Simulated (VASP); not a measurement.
# AlN in VASP: single point with PBE

Aim: the single point of AlN with PBE.

Everything below comes from runs of VASP 6.6.1. Logs are shortened: lines on timing, memory, paths and dates and some standing lists are left out, and cuts for length are marked.

## Step 1: The structure

The cell holds a slab with vacuum, 2 atoms: a = 3.127 Å, b = 3.127 Å, c = 8.000 Å, α = 90.00°, β = 90.00°, γ = 120.00°.

The cell was built by a generator and needn't be a form met in nature.

## Step 2: Single point, PBE

The input, INCAR:

```
SYSTEM = AlN
  PREC = Accurate
  ENCUT = 520
  EDIFF = 1E-6
  ISMEAR = 0
  SIGMA = 0.01
  LREAL = .False.
  LASPH = .True.
  NELM = 100
  ALGO = Normal
  ISIF = 2
  LWAVE = .False.
  LCHARG = .False.
  GGA = PE
  NBANDS = 11
  LUSENCCL = .False.
```

The input, KPOINTS:

```
regular mesh
0
Gamma
  12 12 1
  0 0 0
```

The input, POSCAR:

```
AlN
1.0
    3.1266414439      0.0000000000      0.0000000000
   -1.5633207219      2.7077509189      0.0000000000
    0.0000000000      0.0000000000      8.0000000000
Al N
1 1
Direct
    0.3333333333      0.6666666667      0.5000001974
    0.6666666667      0.3333333333      0.4999998026
```

Potentials or basis: VASP PAW PBE potentials, release 64 (Al, N).

Started as:

```console
$ cat potpaw_PBE.64/Al/POTCAR potpaw_PBE.64/N/POTCAR > POTCAR
$ mpirun -np 1 vasp_std > vasp.out
```

OUTCAR:

```text
SYSTEM = AlN
   PREC = Accurate
   ENCUT = 520
   EDIFF = 1E-6
   ISMEAR = 0
   LREAL = .False.
   LASPH = .True.
   NELM = 100
   ISIF = 2
   GGA = PE

 ion  position               nearest neighbor table
   1  0.333  0.667  0.500-   2 1.81   2 1.81   2 1.81
   2  0.667  0.333  0.500-   1 1.81   1 1.81   1 1.81

  LATTYP: Found a hexagonal cell.
 ALAT       =     3.1266414439
 C/A-ratio  =     2.5586560351

  Lattice vectors:

 A1 = (   3.1266414439,   0.0000000000,   0.0000000000)
 A2 = (  -1.5633207219,   2.7077509189,   0.0000000000)
 A3 = (   0.0000000000,   0.0000000000,   8.0000000000)

Analysis of symmetry for initial positions (statically):
=====================================================================
 Subroutine PRICEL returns:
 Original cell was already a primitive cell.

 Routine SETGRP: Setting up the symmetry group for a
 hexagonal supercell.

 Subroutine GETGRP returns: Found 12 space group operations
 (whereof 12 operations were pure point group operations)
 out of a pool of 24 trial point group operations.

The static configuration has the point symmetry D_3h.

Analysis of symmetry for dynamics (positions and initial velocities):
=====================================================================
 Subroutine PRICEL returns:
 Original cell was already a primitive cell.

 Routine SETGRP: Setting up the symmetry group for a
 hexagonal supercell.

 Subroutine GETGRP returns: Found 12 space group operations
 (whereof 12 operations were pure point group operations)
 out of a pool of 24 trial point group operations.

The dynamic configuration has the point symmetry D_3h.

 Subroutine INISYM returns: Found 12 space group operations
 (whereof 12 operations are pure point group operations),
 and found     1 'primitive' translations

----------------------------------------------------------------------------------------

                                     Primitive cell

  volume of cell :      67.7293

  direct lattice vectors                    reciprocal lattice vectors
     3.126641444  0.000000000  0.000000000     0.319832004  0.184655094 -0.000000000
    -1.563320722  2.707750919  0.000000000     0.000000000  0.369310188  0.000000000
     0.000000000  0.000000000  8.000000000     0.000000000 -0.000000000  0.125000000

  length of vectors
     3.126641444  3.126641444  8.000000000     0.369310188  0.369310188  0.125000000

  position of ions in fractional coordinates (direct lattice)
     0.333333333  0.666666667  0.500000197
     0.666666667  0.333333333  0.499999803

  ion indices of the primitive-cell ions
   primitive index   ion index
                 1           1
                 2           2

----------------------------------------------------------------------------------------

 KPOINTS: regular mesh

Automatic generation of k-mesh.
 Grid dimensions read from file:
 generate k-points for:   12   12    1

 Generating k-lattice:

  Cartesian coordinates                     Fractional coordinates (reciprocal lattice)
     0.026652667  0.015387924 -0.000000000     0.083333333 -0.000000000  0.000000000
     0.000000000  0.030775849  0.000000000     0.000000000  0.083333333  0.000000000
     0.000000000 -0.000000000  0.125000000     0.000000000  0.000000000  1.000000000

  Length of vectors
     0.030775849  0.030775849  0.125000000

  Shift w.r.t. Gamma in fractional coordinates (k-lattice)
     0.000000000  0.000000000  0.000000000

 Subroutine IBZKPT returns following result:
 ===========================================

 Found     19 irreducible k-points:

 Following reciprocal coordinates:
            Coordinates               Weight
  0.000000  0.000000  0.000000      1.000000
  0.083333  0.000000  0.000000      6.000000
  0.166667  0.000000  0.000000      6.000000
  0.250000  0.000000  0.000000      6.000000
  0.333333  0.000000  0.000000      6.000000
  0.416667  0.000000  0.000000      6.000000
[... 11 lines left out ...]
  0.333333  0.250000  0.000000     12.000000
  0.333333  0.333333  0.000000      2.000000
   k-points           NKPTS =     19   k-points in BZ     NKDIM =     19   number of bands    NBANDS=     11
   number of dos      NEDOS =    301   number of ions     NIONS =      2
   total plane-waves  NPLWV =  34560
   dimension x,y,z NGX =    24 NGY =   24 NGZ =   60
   dimension x,y,z NGXF=    48 NGYF=   48 NGZF=  120
   ions per type =               1   1
   NGX,Y,Z   is equivalent  to a cutoff of  12.76, 12.76, 12.47 a.u.
   NGXF,Y,Z  is equivalent  to a cutoff of  25.52, 25.52, 24.94 a.u.
 SYSTEM =  AlN
   PREC   = accura    normal or accurate (medium, high low for compatibility)
   ISTART =      0    job   : 0-new  1-cont  2-samecut
   ICHARG =      2    charge: 1-file 2-atom 10-const
   ISPIN  =      1    spin polarized calculation?
   LNONCOLLINEAR =      F non collinear calculations
   LSORBIT =      F    spin-orbit coupling
   LASPH  =      T    aspherical Exc in radial PAW
   ENCUT  =  520.0 eV  38.22 Ry    6.18 a.u.   5.81  5.81 14.87*2*pi/ulx,y,z
   NELM   =    100;   NELMIN=  2; NELMDL= -5     # of ELM steps
   EDIFF  = 0.1E-05   stopping-criterion for ELM
   LREAL  =      F    real-space projection
   EDIFFG = 0.1E-04   stopping-criterion for IOM
   NSW    =      0    number of steps for IOM
   IBRION =     -1    ionic relax: 0-MD 1-quasi-New 2-CG
   NFREE  =      0    steps in history (QN), initial steepest desc. (CG)
   ISIF   =      2    stress and relaxation
   ISYM   =      2    0-nonsym 1-usesym 2-fastsym
   POTIM  = 0.5000    time-step for ionic-motion
   TEBEG  =    0.0;   TEEND  =   0.0 temperature during run
   PSTRESS=    0.0 pullay stress
   NELECT =       8.0000    total number of electrons
   NUPDOWN=      -1.0000    fix difference up-down
   EMIN   =  10.00;   EMAX   =-10.00  energy-range for DOS
   EFERMI =   0.00;   METHOD = LEGACY
   ISMEAR =     0;   SIGMA  =   0.01  broadening in eV -4-tet -1-fermi 0-gaus
   EFERMI_NEDOS =   21; number of points for ismear=-14 and -15
   IALGO  =     38    algorithm
   IMIX   =      4    mixing-type and parameters
     AMIX     =   0.40;   BMIX     =  1.00
     AMIX_MAG =   1.60;   BMIX_MAG =  1.00
  volume/ion in A,a.u.               =      33.86       228.53
  Fermi-wavevector in a.u.,A,eV,Ry     =   0.803241  1.517906  8.778427  0.645196
  Thomas-Fermi vector in A             =   1.911071
   LORBIT       =      0    0 simple, 1 ext, 2 COOP (PROOUT), +10 PAW based schemes
   GGA     = PE    functional components
   LHFCALC =     F    Hartree Fock is set to
   AEXX    =    0.0000 exact exchange contribution
   IVDW    =     0    specifies the selected vdW correction
   LEPSILON=     F    determine dielectric tensor
   LRPA    =     F    only Hartree local field effects (RPA)
 non-spin polarized calculation
 Gauss-broadening in eV      SIGMA  =   0.01
  energy-cutoff  :      520.00
  volume of cell :       67.73
 maximum number of plane-waves:      1836
 NGX is ok and might be reduce to    24
   NGX = 11   NGY = 11   NGZ = 29

 number of electron       7.9999999 magnetization

 Free energy of the ion-electron system (eV)
  ---------------------------------------------------
  ext. energy  EPLUGINS =         0.00000000
  ---------------------------------------------------
  free energy    TOTEN  =       -13.86449881 eV

  energy without entropy =      -13.86449881  energy(sigma->0) =      -13.86449881

 E-fermi :  -1.7286     XC(G=0):  -4.9731

 val. band max:       -1.7780715122   @ k =   0.3333   0.3333   0.0000
 cond. band min:       0.9696321699   @ k =   0.0000   0.0000   0.0000
 fundamental gap:      2.7477036820
 Fermi energy:        -1.7286246299

 k-point     1 :       0.0000    0.0000    0.0000
  band No.  band energies     occupation
      1     -15.4623      2.00000
      2      -4.0327      2.00000
      3      -2.4933      2.00000
      4      -2.4933      2.00000
      5       0.9696      0.00000
      6       4.2148      0.00000
      7       4.3006      0.00000
      8       8.9685      0.00000
      9       9.5681      0.00000
     10      10.1782      0.00000
     11      10.1782      0.00000

 k-point     2 :       0.0833    0.0000    0.0000
  band No.  band energies     occupation
      1     -15.3878      2.00000
      2      -3.9378      2.00000
      3      -2.8770      2.00000
      4      -2.5493      2.00000
      5       1.2191      0.00000
      6       4.3416      0.00000
      7       4.4396      0.00000
      8       8.9561      0.00000
      9       9.4618      0.00000
     10       9.8889      0.00000
     11      10.4177      0.00000

 k-point     3 :       0.1667    0.0000    0.0000
  band No.  band energies     occupation
      1     -15.1747      2.00000
      2      -3.7591      2.00000
      3      -3.6617      2.00000
      4      -2.6967      2.00000
      5       1.7965      0.00000
      6       4.4247      0.00000
      7       5.0106      0.00000
      8       8.3436      0.00000
      9       9.1648      0.00000
     10      10.1149      0.00000
     11      11.0981      0.00000

 k-point     4 :       0.2500    0.0000    0.0000
  band No.  band energies     occupation
      1     -14.8562      2.00000
      2      -4.7778      2.00000
      3      -3.2344      2.00000
      4      -2.8859      2.00000
      5       2.5420      0.00000
      6       4.4216      0.00000
      7       5.6572      0.00000
      8       7.6430      0.00000
      9       8.7742      0.00000
     10      10.8297      0.00000
     11      12.1061      0.00000
[... 169 lines left out ...]
 k-point    17 :       0.2500    0.2500    0.0000
  band No.  band energies     occupation
      1     -14.1030      2.00000
      2      -5.9073      2.00000
      3      -4.3669      2.00000
      4      -2.1289      2.00000
      5       4.1355      0.00000
      6       4.9254      0.00000
      7       6.9831      0.00000
      8       7.7349      0.00000
      9       8.0824      0.00000
     10      10.1053      0.00000
     11      10.5197      0.00000

 k-point    18 :       0.3333    0.2500    0.0000
  band No.  band energies     occupation
      1     -13.9435      2.00000
      2      -5.9748      2.00000
      3      -4.8035      2.00000
      4      -1.8702      2.00000
      5       4.1108      0.00000
      6       5.8142      0.00000
      7       6.9900      0.00000
      8       7.0385      0.00000
      9       8.6414      0.00000
     10       9.8559      0.00000
     11      10.6364      0.00000

 k-point    19 :       0.3333    0.3333    0.0000
  band No.  band energies     occupation
      1     -13.8864      2.00000
      2      -5.6183      2.00000
      3      -5.3842      2.00000
      4      -1.7781      2.00000
      5       4.2472      0.00000
      6       6.2505      0.00000
      7       6.5804      0.00000
      8       7.3075      0.00000
      9       8.5502      0.00000
     10      10.0640      0.00000
     11      10.4858      0.00000

------------------------ aborting loop because EDIFF is reached ----------------------------------------

  FORCE on cell =-STRESS in cart. coord.  units (eV):
  Direction    XX          YY          ZZ          XY          YZ          ZX
  --------------------------------------------------------------------------------------
  -------------------------------------------------------------------------------------
  Total       -0.0236796     -0.0236796      0.0357266     -0.0000000      0.0000000      0.0000000
  in kB       -0.5601561     -0.5601561      0.8451343     -0.0000000      0.0000000      0.0000000
  external PRESSURE =      -0.0917259 kB  Pullay stress =       0.0000000 kB

 VOLUME and BASIS-vectors are now :
 -----------------------------------------------------------------------------
  energy-cutoff  :      520.00
  volume of cell :       67.73
      direct lattice vectors                 reciprocal lattice vectors
     3.126641444  0.000000000  0.000000000     0.319832004  0.184655094 -0.000000000
    -1.563320722  2.707750919  0.000000000     0.000000000  0.369310188  0.000000000
     0.000000000  0.000000000  8.000000000     0.000000000 -0.000000000  0.125000000

 POSITION                                       TOTAL-FORCE (eV/Angst)
 -----------------------------------------------------------------------------------
     -0.00000      1.80517      4.00000        -0.000000      0.000000      0.000000
      1.56332      0.90258      4.00000         0.000000     -0.000000      0.000000
 -----------------------------------------------------------------------------------
    total drift:                               -0.000001      0.000001      0.001228

  FREE ENERGIE OF THE ION-ELECTRON SYSTEM (eV)
  ---------------------------------------------------
  free  energy   TOTEN  =       -13.8644988146 eV

  energy  without entropy=      -13.8644988146  energy(sigma->0) =      -13.86449881
```

Run time: 30 s. Hardware: 1 × NVIDIA H100 80GB with 1 thread of Intel Xeon Platinum 8481C at 2.70GHz (Sapphire Rapids), shared host; peak memory 1.2 GiB.

Results:

- Free energy: -13.8645 eV
- Band gap on the k mesh: 2.75 eV, indirect (least direct gap 3.46 eV)
